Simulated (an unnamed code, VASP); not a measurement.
# CSeO: VASP beside the unnamed code

One calculation is typed for both programs; each brings its own data sets. How far apart do they land? The cell is generated by rule, not measured, and may not be a known phase. The cell is taken from a series of runs on this material, whose earlier steps may have relaxed, scaled, displaced or heated it; both programs get it as it stands.

Calculated with the unnamed code; plane waves, with VASP 6.6.1 beside it; PBEsol.

The structure was built from a prototype and need not be the compound's stable phase.

### Step 1. Starting point

The structure is trigonal, space group R3m (No. 160). The conventional cell has a = 6.580 Å, b = 6.580 Å, c = 6.005 Å, α = 90.00°, β = 90.00°, γ = 120.00°. Nearest to C lie 1 O at 1.16 Å and 1 Se at 1.71 Å. Nearest to Se lie 1 C at 1.71 Å. Nearest to O lie 1 C at 1.16 Å. Farther neighbours and most contacts between anions are not listed.

### Step 2. VASP: zone-centre phonons, PBEsol

Second derivatives magnify differences that forces hide, and they need a tight electronic threshold.

Lines of VASP's logs that name or quote its potential files are left out.

The input, INCAR:

```
SYSTEM = CSeO
PREC = Accurate
ENCUT = 600
EDIFF = 1E-08
NELM = 120
ISMEAR = 0
SIGMA = 0.01
LREAL = .FALSE.
ALGO = Normal
GGA = PS
NBANDS = 14
LORBIT = 11
LWAVE = .FALSE.
LCHARG = .FALSE.
ISIF = 2
IBRION = 8
LEPSILON = .TRUE.
LASPH = .TRUE.
GGA_COMPAT = .FALSE.
EFERMI = MIDGAP
KPAR = 2
```

The input, POSCAR:

```
CSeO
1.0
    3.2901147902      1.8995486598      2.0015033494
   -3.2901147902      1.8995486598      2.0015033494
    0.0000000000     -3.7990973196      2.0015033494
C Se O
1 1 1
Direct
    0.8069907991      0.8069907991      0.8069907991
    0.5223018831      0.5223018831      0.5223018831
    0.0009073179      0.0009073179      0.0009073179
```

The input, KPOINTS:

```
Automatic mesh
0
Gamma
6 6 6
0 0 0
```

The projector-augmented-wave data sets are C, Se and O (PBE family, release 64).

Launch:

```sh
mpirun -np 2 vasp_std
```

Numbers of over 12 decimals in the logs are rounded to 6 here.

The log of the run:

```text
[banner, memory and clock lines left out]
running    2 mpi-ranks, on    1 nodes
 distrk:  each k-point on    1 cores,    2 groups
 distr:  one band on    1 cores,    1 groups

 POSCAR found type information on POSCAR C SeO
 POSCAR found :  3 types and       3 ions
|                                                                             |
|               ----> ADVICE to this user running VASP <----                  |
|                                                                             |
|     You enforced a specific xc type in the INCAR file but a different       |
|     [... a line on the potential file left out ...]
|     I HOPE YOU KNOW WHAT YOU ARE DOING!                                     |
|                                                                             |

 LDA part: xc-table for (Slater+PW92), standard interpolation
 POSCAR, INCAR and KPOINTS ok, starting setup
 FFT: planning ... GRIDC
 FFT: planning ... GRID_SOFT
 FFT: planning ... GRID
 WAVECAR not read
 entering main loop
       N       E                     dE             d eps       ncg     rms          rms(c)
DAV:   1     0.775091405531E+02    0.77509E+02   -0.69064E+03   896   0.105E+03
DAV:   2    -0.139027180966E+02   -0.91412E+02   -0.84233E+02  1270   0.199E+02
DAV:   3    -0.203604241974E+02   -0.64577E+01   -0.64004E+01  1124   0.543E+01
DAV:   4    -0.204237036737E+02   -0.63279E-01   -0.63260E-01  1004   0.638E+00
DAV:   5    -0.204246296231E+02   -0.92595E-03   -0.92591E-03  1118   0.731E-01    0.952E+00
DAV:   6    -0.195814129117E+02    0.84322E+00   -0.23081E+00   944   0.161E+01    0.501E+00
DAV:   7    -0.194532707491E+02    0.12814E+00   -0.26350E-01   992   0.581E+00    0.312E+00
DAV:   8    -0.194259287423E+02    0.27342E-01   -0.13219E-01  1028   0.252E+00    0.523E-01
DAV:   9    -0.194237050018E+02    0.22237E-02   -0.39283E-03  1100   0.708E-01    0.214E-01
DAV:  10    -0.194239365848E+02   -0.23158E-03   -0.26000E-03  1088   0.330E-01    0.568E-02
DAV:  11    -0.194239620288E+02   -0.25444E-04   -0.13802E-04  1034   0.124E-01    0.226E-02
DAV:  12    -0.194239967726E+02   -0.34744E-04   -0.45977E-05  1034   0.512E-02    0.809E-03
DAV:  13    -0.194240039752E+02   -0.72026E-05   -0.82434E-06  1124   0.206E-02    0.376E-03
DAV:  14    -0.194240040569E+02   -0.81702E-07   -0.26583E-07  1106   0.434E-03    0.171E-03
DAV:  15    -0.194240041017E+02   -0.44801E-07   -0.14630E-07  1118   0.284E-03    0.439E-04
DAV:  16    -0.194240040957E+02    0.60380E-08   -0.14281E-08   820   0.930E-04
   1 F= -.19424004E+02 E0= -.19424004E+02  d E =0.000000E+00
 Linear response reoptimize wavefunctions to high precision
DAV:   1    -0.194240040940E+02    0.16524E-08   -0.26454E-09   978   0.413E-04
DAV:   2    -0.194240040940E+02    0.21828E-10   -0.66539E-11   634   0.674E-05
 Linear response G [H, r] |phi>, progress :
  Direction:   1
       N       E                     dE             d eps       ncg     rms
RMM:   1    -0.573898120182E+02   -0.57390E+02    0.13104E+02  1907   0.721E+01
RMM:   2    -0.591050610864E+02   -0.17152E+01   -0.24416E+00  1496   0.125E+01
RMM:   3    -0.591494473316E+02   -0.44386E-01   -0.96399E-02  1555   0.206E+00
RMM:   4    -0.591506401070E+02   -0.11928E-02   -0.93683E-04  1580   0.274E-01
RMM:   5    -0.591507079607E+02   -0.67854E-04    0.97388E-05  1603   0.479E-02
RMM:   6    -0.591507196415E+02   -0.11681E-04    0.37350E-05  1612   0.814E-03
RMM:   7    -0.591507228285E+02   -0.31871E-05    0.69873E-06  1564   0.160E-03
RMM:   8    -0.591507233488E+02   -0.52032E-06    0.18765E-06  1414   0.260E-04
RMM:   9    -0.591507235342E+02   -0.18535E-06    0.41453E-08  1076   0.671E-05
RMM:  10    -0.591507235336E+02    0.61962E-09    0.52897E-08   939   0.461E-05
 Linear response G [H, r] |phi>, progress :
  Direction:   2
       N       E                     dE             d eps       ncg     rms
RMM:   1    -0.595969758594E+02   -0.59597E+02    0.11693E+02  1847   0.721E+01
RMM:   2    -0.627687863192E+02   -0.31718E+01   -0.30439E+00  1481   0.135E+01
RMM:   3    -0.628168414623E+02   -0.48055E-01   -0.11935E-01  1548   0.231E+00
RMM:   4    -0.628183574682E+02   -0.15160E-02   -0.87113E-04  1599   0.312E-01
RMM:   5    -0.628184712142E+02   -0.11375E-03    0.25024E-04  1603   0.541E-02
RMM:   6    -0.628184948835E+02   -0.23669E-04    0.85181E-05  1625   0.912E-03
RMM:   7    -0.628185018436E+02   -0.69601E-05    0.17386E-05  1581   0.180E-03
RMM:   8    -0.628185031038E+02   -0.12602E-05    0.47406E-06  1461   0.305E-04
RMM:   9    -0.628185035199E+02   -0.41610E-06    0.52100E-07  1100   0.807E-05
RMM:  10    -0.628185035940E+02   -0.74173E-07   -0.28371E-09   954   0.528E-05
RMM:  11    -0.628185035940E+02    0.38938E-11   -0.38899E-09   901   0.528E-05
 Linear response G [H, r] |phi>, progress :
  Direction:   3
       N       E                     dE             d eps       ncg     rms
[...]
RMM:  10    -0.555085967364E+00   -0.33099E-04   -0.69538E-06  1557   0.251E-03    0.103E-03
RMM:  11    -0.555103791342E+00   -0.17824E-04   -0.24145E-06  1520   0.160E-03    0.208E-04
RMM:  12    -0.555100446665E+00    0.33447E-05   -0.56491E-07  1648   0.327E-04    0.636E-05
RMM:  13    -0.555101158561E+00   -0.71190E-06   -0.25558E-07  1245   0.877E-05    0.266E-05
[...]
first order change of Fermi-energy   0.38032E+01
 force on displaced ion       1 direction 3 :   0.000  -0.000-123.519
 Born effective charge ion    1 direction 3 :   0.000   0.000   3.418
 Linear response progress:
  Degree of freedom:   3/  6
       N       E                     dE             d eps       ncg     rms          rms(c)
RMM:   1    -0.870408765107E-01   -0.87041E-01    0.13695E-02  6969   0.125E+00
RMM:   2    -0.851721911194E-01    0.18687E-02   -0.17854E-03  4857   0.251E-01    0.718E-02
RMM:   3    -0.850928112725E-01    0.79380E-04   -0.61702E-05  5350   0.471E-02    0.451E-02
RMM:   4    -0.850660972936E-01    0.26714E-04   -0.43465E-05  5398   0.393E-02    0.735E-03
RMM:   5    -0.850669394350E-01   -0.84214E-06   -0.94420E-07  5512   0.729E-03    0.196E-03
RMM:   6    -0.850674898678E-01   -0.55043E-06   -0.19075E-07  5399   0.295E-03    0.803E-04
RMM:   7    -0.850662579922E-01    0.12319E-05   -0.86198E-08  5201   0.174E-03    0.177E-04
RMM:   8    -0.850658959029E-01    0.36209E-06   -0.58091E-09  5584   0.375E-04    0.806E-05
RMM:   9    -0.850658127487E-01    0.83154E-07   -0.95583E-10  5419   0.162E-04    0.179E-05
RMM:  10    -0.850658969823E-01   -0.84234E-07   -0.12486E-10  5870   0.378E-05    0.101E-05
RMM:  11    -0.850659834443E-01   -0.86462E-07    0.92540E-10  5474   0.223E-05    0.276E-06
RMM:  12    -0.850659739272E-01    0.95170E-08    0.45820E-09  5351   0.498E-06    0.127E-06
 first order change of Fermi-energy   0.17152E-04
 force on displaced ion       2 direction 1 :  -1.541   0.001   0.000
 Born effective charge ion    2 direction 1 :   0.120  -0.000  -0.000
 Linear response progress:
  Degree of freedom:   4/  6
       N       E                     dE             d eps       ncg     rms          rms(c)
RMM:   1    -0.876806488855E-01   -0.87681E-01    0.54745E-02  2320   0.151E+00
RMM:   2    -0.869590586024E-01    0.72159E-03   -0.39650E-03  1448   0.421E-01    0.335E-01
RMM:   3    -0.858821776072E-01    0.10769E-02   -0.19021E-03  1405   0.241E-01    0.138E-01
RMM:   4    -0.857752119292E-01    0.10697E-03   -0.16098E-04  1480   0.812E-02    0.896E-02
RMM:   5    -0.857394455974E-01    0.35766E-04   -0.64413E-05  1485   0.472E-02    0.322E-02
RMM:   6    -0.857405956713E-01   -0.11501E-05   -0.92043E-06  1502   0.212E-02    0.918E-03
RMM:   7    -0.857045748648E-01    0.36021E-04   -0.19750E-06  1451   0.860E-03    0.185E-03
RMM:   8    -0.857071062035E-01   -0.25313E-05   -0.45015E-08  1556   0.171E-03    0.611E-04
RMM:   9    -0.857090735323E-01   -0.19673E-05   -0.27943E-08  1370   0.121E-03    0.194E-04
RMM:  10    -0.857088713417E-01    0.20219E-06   -0.19619E-09  1578   0.308E-04    0.528E-05
RMM:  11    -0.857087448905E-01    0.12645E-06    0.22777E-10  1654   0.637E-05    0.174E-05
RMM:  12    -0.857088507727E-01   -0.10588E-06    0.34935E-10  1596   0.243E-05    0.464E-06
RMM:  13    -0.857088381450E-01    0.12628E-07    0.22377E-09  1667   0.669E-06    0.145E-06
RMM:  14    -0.857088319673E-01    0.61777E-08    0.68183E-10  1418   0.251E-06    0.231E-07
 first order change of Fermi-energy  -0.21123E+00
 force on displaced ion       2 direction 3 :   0.000   0.000 -35.627
 Born effective charge ion    2 direction 3 :   0.000   0.000  -0.684
 Linear response progress:
  Degree of freedom:   5/  6
       N       E                     dE             d eps       ncg     rms          rms(c)
RMM:   1    -0.368221760740E+00   -0.36822E+00    0.27059E-01  6303   0.418E+00
RMM:   2    -0.362452511993E+00    0.57692E-02   -0.46963E-03  4853   0.557E-01    0.185E-01
RMM:   3    -0.363426633812E+00   -0.97412E-03   -0.41679E-04  4604   0.139E-01    0.960E-02
RMM:   4    -0.364637497411E+00   -0.12109E-02   -0.29601E-04  4610   0.115E-01    0.170E-02
RMM:   5    -0.364583506015E+00    0.53991E-04   -0.86570E-06  5215   0.217E-02    0.183E-03
RMM:   6    -0.364589194933E+00   -0.56889E-05   -0.19488E-07  5631   0.312E-03    0.862E-04
RMM:   7    -0.364582833831E+00    0.63611E-05   -0.27837E-08  5099   0.118E-03    0.173E-04
RMM:   8    -0.364586589588E+00   -0.37558E-05   -0.42350E-09  5051   0.383E-04    0.810E-05
RMM:   9    -0.364585757031E+00    0.83256E-06   -0.39820E-09  5137   0.176E-04    0.185E-05
RMM:  10    -0.364585620371E+00    0.13666E-06   -0.78445E-09  5859   0.371E-05    0.730E-06
RMM:  11    -0.364585677925E+00   -0.57554E-07   -0.93221E-09  5641   0.165E-05    0.234E-06
RMM:  12    -0.364585691696E+00   -0.13772E-07   -0.25352E-09  5294   0.332E-06    0.126E-06
RMM:  13    -0.364585662437E+00    0.29260E-07   -0.56710E-10  4789   0.371E-06    0.354E-07
RMM:  14    -0.364585666183E+00   -0.37468E-08    0.16122E-09  3189   0.125E-06    0.739E-08
 first order change of Fermi-energy   0.28920E-06
 force on displaced ion       3 direction 1 :  -1.767   0.000  -0.000
 Born effective charge ion    3 direction 1 :  -0.147   0.000   0.000
 Linear response progress:
  Degree of freedom:   6/  6
       N       E                     dE             d eps       ncg     rms          rms(c)
RMM:   1    -0.369574324968E+00   -0.36957E+00    0.69384E-01  1765   0.450E+00
RMM:   2    -0.364584580642E+00    0.49897E-02   -0.12009E-02  1454   0.787E-01    0.411E-01
RMM:   3    -0.364189069824E+00    0.39551E-03   -0.34898E-03  1418   0.406E-01    0.219E-01
RMM:   4    -0.365583416484E+00   -0.13943E-02   -0.10478E-03  1435   0.217E-01    0.862E-02
RMM:   5    -0.365997938134E+00   -0.41452E-03   -0.15376E-04  1472   0.895E-02    0.332E-02
RMM:   6    -0.366060091428E+00   -0.62153E-04   -0.57864E-06  1449   0.167E-02    0.922E-03
RMM:   7    -0.366076415811E+00   -0.16324E-04   -0.10069E-06  1458   0.694E-03    0.234E-03
RMM:   8    -0.366082141021E+00   -0.57252E-05   -0.14235E-07  1475   0.247E-03    0.358E-04
RMM:   9    -0.366081862819E+00    0.27820E-06   -0.12494E-08  1571   0.557E-04    0.151E-04
RMM:  10    -0.366083663829E+00   -0.18010E-05    0.26548E-09  1496   0.321E-04    0.334E-05
RMM:  11    -0.366083589997E+00    0.73832E-07   -0.10513E-09  1609   0.573E-05    0.201E-05
RMM:  12    -0.366083613798E+00   -0.23800E-07   -0.39914E-11  1508   0.351E-05    0.396E-06
RMM:  13    -0.366083630968E+00   -0.17170E-07   -0.23313E-09  1655   0.703E-06    0.174E-06
RMM:  14    -0.366083626728E+00    0.42397E-08   -0.52738E-09  1362   0.387E-06    0.241E-07
 first order change of Fermi-energy  -0.35914E+01
 force on displaced ion       3 direction 3 :   0.000   0.000 -99.377
 Born effective charge ion    3 direction 3 :   0.000  -0.000  -2.734
 Born effective charges drift removed
 Linear response finished
```

(Continued in part 2 of 3.)

[Lines on the potential files, build, host, timing and source positions are cut from VASP's logs without a mark.]

[Logs are printed without paths, hosts, clocks, repeated set-up lines and the standing remarks that a program may print on its own settings, such as how far it seeks lower states.]

[Hosts, paths, dates, database ids (printed as entryN), source tags and the programs' standing remarks are cut or masked in the printed files.]

[VASP runs that did not converge can be left out without a line of their own.]
